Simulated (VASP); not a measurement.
# A VASP study of GeMo (PBEsol + D3): structure first, properties next

Wanted: the relaxed cell of GeMo and its properties. The steps: rough relaxation of the start cell, full relaxation (PBEsol + D3), density, ELF and potential (PBEsol + D3), band structure (PBEsol + D3), density of states (PBEsol + D3), bands along the symmetry lines (PBEsol + D3 + SOC), core-level energies (PBEsol + D3) and independent-particle dielectric function (PBEsol + D3). The cell is invented: it takes the structure of COD entry 9007456, WC (space group 187 there), with all of its atoms replaced by other elements, volume scaled by an estimate. It may not be a known or stable phase.

Method: PBEsol with D3; plane waves and PAW (Mo_sv, Ge_d), in the first sound run; inputs show where later runs differ, in VASP 6.6.1.

### Step 1. The structure

Before any relaxation, the start is as follows. The structure is hexagonal, space group P-6m2 (No. 187). Conventional cell: a = 3.104 Å, b = 3.104 Å, c = 3.029 Å, α = 90.00°, β = 90.00°, γ = 120.00°. Nearest to Mo lie 6 Ge at 2.35 Å. Ge has 6 Mo at 2.35 Å nearest. It derives from WC. it takes the structure of COD entry 9007456, WC (space group 187 there), with all of its atoms replaced by other elements, volume scaled by an estimate. Farther neighbours are not listed.

Coordinates:

```cif
data_structure
_symmetry_space_group_name_H-M 'P-6m2'
_symmetry_Int_Tables_number 187
_cell_length_a 3.1040
_cell_length_b 3.1040
_cell_length_c 3.0293
_cell_angle_alpha 90.000
_cell_angle_beta 90.000
_cell_angle_gamma 120.000
_cell_volume 25.28
loop_
_atom_site_label
_atom_site_type_symbol
_atom_site_symmetry_multiplicity
_atom_site_Wyckoff_symbol
_atom_site_fract_x
_atom_site_fract_y
_atom_site_fract_z
_atom_site_occupancy
Mo1 Mo 1 a 0.00000 0.00000 0.00000 1
Ge1 Ge 1 f 0.66667 0.33333 0.50000 1
```

### Step 2. Rough relaxation of the start cell

The start is only an estimate, so a cheap relaxation brings it near a minimum before any careful run. PBEsol restores the gradient expansion of exchange and is tuned for the cells of solids. A dispersion term adds the long-range attraction that semilocal functionals lack. D3 makes the C6 coefficients depend on coordination; zero damping switches the term off at short range.

INCAR

```
SYSTEM = GeMo
PREC = Normal
ENCUT = 410
EDIFF = 1E-05
NELM = 60
ISMEAR = 0
SIGMA = 0.05
LREAL = .FALSE.
ALGO = Fast
GGA = PS
IVDW = 11
NBANDS = 20
LORBIT = 11
LWAVE = .FALSE.
LCHARG = .FALSE.
IBRION = 2
NSW = 40
ISIF = 3
EDIFFG = -0.04
```

POSCAR

```
GeMo
1.0
    3.1039970000      0.0000000000      0.0000000000
   -1.5519980000      2.6881400000      0.0000000000
    0.0000000000      0.0000000000      3.0293470000
Mo Ge
1 1
Direct
    0.0000000000      0.0000000000      0.0000000000
    0.6666666700      0.3333333300      0.5000000000
```

KPOINTS

```
Automatic mesh
0
Gamma
6 6 5
0 0 0
```

Potentials, in the order of the species: Mo_sv and Ge_d (PBE family, release 64).

Run with:

```console
$ mpirun -np 1 vasp_std
```

Log:

```text
[banner, memory and clock lines left out]
running    1 mpi-ranks, on    1 nodes
 distrk:  each k-point on    1 cores,    1 groups
 distr:  one band on    1 cores,    1 groups

 POSCAR found type information on POSCAR MoGe
 POSCAR found :  2 types and       2 ions
|                                                                             |
|               ----> ADVICE to this user running VASP <----                  |
|                                                                             |
|     You enforced a specific xc type in the INCAR file but a different       |
|     [... a line on the potential file left out ...]
|     I HOPE YOU KNOW WHAT YOU ARE DOING!                                     |
|                                                                             |

 LDA part: xc-table for (Slater+PW92), standard interpolation
 POSCAR, INCAR and KPOINTS ok, starting setup
 FFT: planning ... GRIDC
 FFT: planning ... GRID_SOFT
 FFT: planning ... GRID
 WAVECAR not read
 entering main loop
       N       E                     dE             d eps       ncg     rms          rms(c)
DAV:   1     0.192971685468E+03    0.19297E+03   -0.12620E+04  1008   0.313E+03
DAV:   2    -0.978561602844E+00   -0.19395E+03   -0.18624E+03   856   0.579E+02
DAV:   3    -0.160776419179E+02   -0.15099E+02   -0.14920E+02   960   0.110E+02
DAV:   4    -0.163359102294E+02   -0.25827E+00   -0.25798E+00   896   0.152E+01
DAV:   5    -0.163387230169E+02   -0.28128E-02   -0.28127E-02   952   0.175E+00    0.283E+01
RMM:   6    -0.155546129167E+02    0.78411E+00   -0.14617E+00   959   0.820E+00    0.894E+00
RMM:   7    -0.154928098702E+02    0.61803E-01   -0.17517E-01   962   0.417E+00    0.272E+00
RMM:   8    -0.154771062100E+02    0.15704E-01   -0.26936E-02   959   0.151E+00    0.536E-01
RMM:   9    -0.154764559091E+02    0.65030E-03   -0.58379E-03   993   0.803E-01    0.178E-01
RMM:  10    -0.154764616489E+02   -0.57398E-05   -0.10900E-03   962   0.347E-01    0.694E-02
RMM:  11    -0.154764860843E+02   -0.24435E-04   -0.23750E-04   944   0.138E-01    0.323E-02
RMM:  12    -0.154764885645E+02   -0.24802E-05   -0.48516E-05   730   0.719E-02
   1 F= -.16300040E+02 E0= -.16299070E+02  d E =-.163000E+02
 curvature:   0.00 expect dE= 0.000E+00 dE for cont linesearch  0.000E+00
 trial: gam= 0.00000 g(F)=  0.225E-42 g(S)=  0.983E+01 ort = 0.000E+00 (trialstep = 0.100E+01)
 search vector abs. value=  0.983E+01
 bond charge predicted
       N       E                     dE             d eps       ncg     rms          rms(c)
DAV:   1    -0.200220167532E+03   -0.18474E+03   -0.51683E+03   964   0.168E+03    0.349E+02
RMM:   2    -0.540733796465E+02    0.14615E+03   -0.36187E+02  1007   0.166E+02    0.164E+02
RMM:   3    -0.200803842380E+02    0.33993E+02   -0.11425E+02   960   0.886E+01    0.108E+02
RMM:   4    -0.170622050434E+02    0.30182E+01   -0.25184E+01   940   0.449E+01    0.830E+01
RMM:   5    -0.187988251162E+02   -0.17366E+01   -0.15644E+01   948   0.283E+01    0.238E+01
RMM:   6    -0.141904343567E+02    0.46084E+01   -0.39545E+00   945   0.156E+01    0.167E+01
RMM:   7    -0.138578465422E+02    0.33259E+00   -0.64354E+00   966   0.191E+01    0.839E+00
RMM:   8    -0.133121684735E+02    0.54568E+00   -0.64622E-01   937   0.559E+00    0.635E+00
RMM:   9    -0.132337581475E+02    0.78410E-01   -0.17588E-01   929   0.312E+00    0.305E+00
RMM:  10    -0.132086254078E+02    0.25133E-01   -0.42169E-02   966   0.159E+00    0.144E+00
RMM:  11    -0.132107955231E+02   -0.21701E-02   -0.27674E-02   940   0.119E+00    0.383E-01
RMM:  12    -0.132139036664E+02   -0.31081E-02   -0.13044E-02   968   0.453E-01    0.370E-01
RMM:  13    -0.132264711060E+02   -0.12567E-01   -0.42024E-03   971   0.371E-01    0.290E-01
RMM:  14    -0.132322525567E+02   -0.57815E-02   -0.34418E-02   866   0.169E-01    0.283E-01
RMM:  15    -0.132332258555E+02   -0.97330E-03   -0.68938E-03   730   0.858E-02    0.305E-01
RMM:  16    -0.132335058543E+02   -0.28000E-03   -0.15399E-03   687   0.502E-02    0.311E-01
RMM:  17    -0.132338910755E+02   -0.38522E-03   -0.27367E-04   841   0.838E-02    0.348E-01
RMM:  18    -0.132341081148E+02   -0.21704E-03   -0.89508E-05   754   0.457E-02    0.372E-01
RMM:  19    -0.132330905795E+02    0.10175E-02   -0.21904E-03  1188   0.315E-01    0.136E-01
RMM:  20    -0.132334100323E+02   -0.31945E-03   -0.39398E-04   976   0.124E-01    0.146E-01
RMM:  21    -0.132329787482E+02    0.43128E-03   -0.24437E-04   955   0.115E-01    0.420E-02
RMM:  22    -0.132329571169E+02    0.21631E-04   -0.24760E-05   696   0.404E-02    0.226E-02
RMM:  23    -0.132329538902E+02    0.32267E-05   -0.40568E-06   541   0.147E-02
   2 F= -.13713567E+02 E0= -.13712566E+02  d E =0.258647E+01
[... from here on, the cycles between the ionic steps are left out ...]
   3 F= -.17385426E+02 E0= -.17384157E+02  d E =-.108539E+01
   4 F= -.17459985E+02 E0= -.17458648E+02  d E =-.115994E+01
   5 F= -.17467286E+02 E0= -.17466106E+02  d E =-.116725E+01
   6 F= -.17538251E+02 E0= -.17537624E+02  d E =-.709644E-01
   7 F= -.17548667E+02 E0= -.17547801E+02  d E =-.813812E-01
   8 F= -.17564585E+02 E0= -.17563515E+02  d E =-.972992E-01
   9 F= -.17567891E+02 E0= -.17567293E+02  d E =-.100605E+00
  10 F= -.17567884E+02 E0= -.17567294E+02  d E =-.100598E+00
  11 F= -.17567555E+02 E0= -.17566956E+02  d E =0.329270E-03
  12 F= -.17567947E+02 E0= -.17567355E+02  d E =-.634293E-04
 curvature:  -0.12 expect dE=-0.320E-03 dE for cont linesearch -0.249E-03
 ZBRENT: interpolating
 opt :   0.1370  next Energy=   -17.567919 (dE=-0.356E-04)
 bond charge predicted
       N       E                     dE             d eps       ncg     rms          rms(c)
DAV:   1    -0.169092344552E+02    0.37926E-03   -0.15395E-02  1076   0.176E+00    0.278E-01
RMM:   2    -0.169084894650E+02    0.74499E-03   -0.15056E-03   943   0.380E-01    0.651E-02
RMM:   3    -0.169084051739E+02    0.84291E-04   -0.18100E-04   950   0.148E-01    0.372E-02
RMM:   4    -0.169083799113E+02    0.25263E-04   -0.62565E-05   848   0.773E-02    0.204E-02
RMM:   5    -0.169083804195E+02   -0.50819E-06   -0.14440E-05   584   0.507E-02
  13 F= -.17567933E+02 E0= -.17567342E+02  d E =-.491385E-04
 curvature:  -0.02 expect dE=-0.430E-05 dE for cont linesearch -0.145E-05
 trial: gam= 0.00000 g(F)=  0.433E-43 g(S)=  0.245E-03 ort =-0.206E-03 (trialstep = 0.857E+00)
 search vector abs. value=  0.245E-03
 reached required accuracy - stopping structural energy minimisation
```

It took 21 s on 1 MPI rank of Intel Xeon 6975P-C (Granite Rapids), shared host; peak memory 0.13 GiB.

Lines that name or quote the potential files are left out of all logs, and their timing lines are given in words.

OUTCAR, selected parts (step 2):

```text
ion  position               nearest neighbor table
   1  0.000  0.000  0.000-   2 2.35   2 2.35   2 2.35   2 2.35   2 2.35   2 2.35
   2  0.667  0.333  0.500-   1 2.35   1 2.35   1 2.35   1 2.35   1 2.35   1 2.35

  LATTYP: Found a hexagonal cell.
 ALAT       =     3.1039970000
 C/A-ratio  =     0.9759503634

 Subroutine GETGRP returns: Found 12 space group operations
 (whereof 12 operations were pure point group operations)

The static configuration has the point symmetry D_3h.

 Found     21 irreducible k-points:

   k-points           NKPTS =     21   k-points in BZ     NKDIM =     21   number of bands    NBANDS=     20

   dimension x,y,z NGX =    16 NGY =   16 NGZ =   16
   dimension x,y,z NGXF=    32 NGYF=   32 NGZF=   32

   ENCUT  =  410.0 eV  30.13 Ry    5.49 a.u.   5.12  5.12  5.00*2*pi/ulx,y,z

   NELECT =      28.0000    total number of electrons

 k-points in reciprocal lattice and weights: Automatic mesh
   0.00000000  0.00000000  0.00000000       0.006
   0.16666667 -0.00000000  0.00000000       0.033
   0.33333333 -0.00000000  0.00000000       0.033
   0.50000000 -0.00000000  0.00000000       0.017
   0.16666667  0.16666667  0.00000000       0.033
   0.33333333  0.16666667  0.00000000       0.067
   0.33333333  0.33333333  0.00000000       0.011
   0.00000000  0.00000000  0.20000000       0.011
   0.16666667 -0.00000000  0.20000000       0.067
[...]
0.33333333  0.16666667  0.40000000       0.133
   0.33333333  0.33333333  0.40000000       0.022

 Edisp (eV)   -0.65834

 average (electrostatic) potential at core
       1 -70.6792       2 -67.9659

 E-fermi :  10.3602

 k-point     1 :       0.0000    0.0000    0.0000
  band No.  band energies     occupation
    ...
      9     -13.5596      2.00000
     10      -1.6026      2.00000
     11       7.1327      2.00000
     12       8.9800      2.00000
     13       8.9800      2.00000
     14      10.8233      0.00000
     15      11.3179      0.00000
     16      11.3179      0.00000
     17      17.9728      0.00000
     18      17.9729      0.00000
    ...

 k-point     2 :       0.1667   -0.0000    0.0000
  band No.  band energies     occupation
    ...
     10      -1.0153      2.00000
     11       7.3883      2.00000
     12       8.2833      2.00000
     13       8.9692      2.00000
     14       9.5315      2.00000
     15      11.1705      0.00000
     16      13.6931      0.00000
     17      15.1940      0.00000
     18      16.5696      0.00000
     19      19.2722      0.00000
    ...

 k-point     3 :       0.3333   -0.0000    0.0000
  band No.  band energies     occupation
    ...
      9     -13.5293      2.00000
     10       0.5658      2.00000
     11       6.1894      2.00000
     12       7.6729      2.00000
     13       8.0514      2.00000
     14      10.8936      0.00000
     15      10.9614      0.00000
     16      13.4308      0.00000
     17      14.6711      0.00000
     18      16.0182      0.00000
    ...

 Edisp (eV)   -0.65955

  Total      -0.07126    -0.07126    -0.00368    -0.00000     0.00000    -0.00000
  in kB      -3.75996    -3.75996    -0.19430    -0.00000     0.00000    -0.00000
  external pressure =       -2.57 kB  Pullay stress =        0.00 kB

  energy-cutoff  :      410.00
  volume of cell :       30.37
      direct lattice vectors                 reciprocal lattice vectors
     3.150939547  0.000000004  0.000000000     0.317365657  0.183231106 -0.000000000
    -1.575469262  2.728793428 -0.000000000    -0.000000001  0.366462331  0.000000000
     0.000000000 -0.000000000  3.531757777    -0.000000000  0.000000000  0.283145126

 POSITION                                       TOTAL-FORCE (eV/Angst)
 -----------------------------------------------------------------------------------
      0.00000      0.00000     -0.00000        -0.000000     -0.000000     -0.000000
      1.57547      0.90960      1.76588         0.000000      0.000000      0.000000
 -----------------------------------------------------------------------------------
    total drift:                               -0.000035      0.000012     -0.000000

  FREE ENERGIE OF THE ION-ELECTRON SYSTEM (eV)
  ---------------------------------------------------
  free  energy   TOTEN  =       -17.5679330016 eV

  energy  without entropy=      -17.5667516396  energy(sigma->0) =      -17.56734232

 reached required accuracy - stopping structural energy minimisation

 total charge
# of ion       s       p       d       tot
------------------------------------------
    1        2.280   6.177   4.081  12.537
    2        1.139   1.374  10.105  12.617
--------------------------------------------------
tot          3.419   7.550  14.185  25.155

[... 3 further parts left out ...]
```

CONTCAR:

```
GeMo
   1.00000000000000
     3.1509395469526549    0.0000000043031124    0.0000000000000000
    -1.5754692621880944    2.7287934283620912   -0.0000000000000000
     0.0000000000000000   -0.0000000000000000    3.5317577773284885
  Mo              Ge
     1     1
Direct
     0.0000000000000000    0.0000000000000000    0.0000000000000000
     0.6666666699999979    0.3333333300000021    0.5000000000000000
```

The k-mesh is coarse for a metal. This relaxation is a rough one on cheap settings, only to bring the start near its minimum. The PAW data sets were made with PBE, which is usual practice but a small mismatch for other functionals. After so large a change of volume the plane waves of the start cell no longer fit, so the final stress carries a basis-set error. Dispersion corrections of this kind ignore metallic screening and tend to overbind metals. The run keeps the 12 symmetry operations of its start, so it cannot find a distortion of lower symmetry.

Relaxation path:

```
step  energy less that of the first step (eV)  largest force (eV/Å)  pressure (GPa)  volume (Å³)
   1                                   0.0000                0.0000           70.99        25.28
   2                                   2.5865                0.0000          -42.99        51.52
   3                                  -1.0854                0.0000          -13.07        33.24
   4                                  -1.1599                0.0000           -4.96        31.78
   5                                  -1.1672                0.0000           -1.62        31.24
   6                                  -1.2382                0.0000           -1.61        30.83
   7                                  -1.2486                0.0000            3.69        29.58
   8                                  -1.2645                0.0000            1.27        30.07
   9                                  -1.2679                0.0000            0.59        30.32
  10                                  -1.2678                0.0000            0.41        30.34
  11                                  -1.2675                0.0000           -1.41        30.52
  12                                  -1.2679                0.0000           -0.99        30.41
  13                                  -1.2679                0.0000           -0.26        30.37
```

```
     cell as run  before  after   change
           a (Å)   3.104  3.151   +1.5 %
           b (Å)   3.104  3.151   +1.5 %
           c (Å)   3.029  3.532  +16.6 %
volume (Å³/atom)   12.64  15.18  +20.1 %
```

The relaxed structure:

```xyz
2
Lattice="3.1509 0.0000 0.0000 -1.5755 2.7288 0.0000 0.0000 0.0000 3.5318" Properties=species:S:1:pos:R:3 pbc="T T T"
Mo    0.0000    0.0000    0.0000
Ge    1.5755    0.9096    1.7659
```

Numbers from this step:

```
electrons                       : 28
bands                           : 20
irreducible k-points            : 21
symmetry operations             : 12
free energy (TOTEN)             : -17.57 eV
energy at zero smearing         : -17.57 eV
Fermi energy                    : 10.36 eV
pressure                        : -0.2571 GPa
metallic                        : yes
SCF cycles over all ionic steps : 118
```

It ends with forces that vanish by symmetry and a pressure of -0.26 GPa.

(Part 1 of 4 ends here.)

[Lines on the potential files, build, host, timing and source positions are cut from VASP's logs without a mark.]

[Logs are printed without paths, hosts, clocks, repeated set-up lines and the standing remarks that a program may print on its own settings, such as how far it seeks lower states.]

[Hosts, paths, dates, database ids (printed as entryN), source tags and the programs' standing remarks are cut or masked in the printed files.]

[A measured line is paired with the nearest computed mode of its activity, which favours agreement.]

[In band tables of VASP the shares of atoms and orbitals are scaled to a sum of 1 inside the atoms' spheres.]
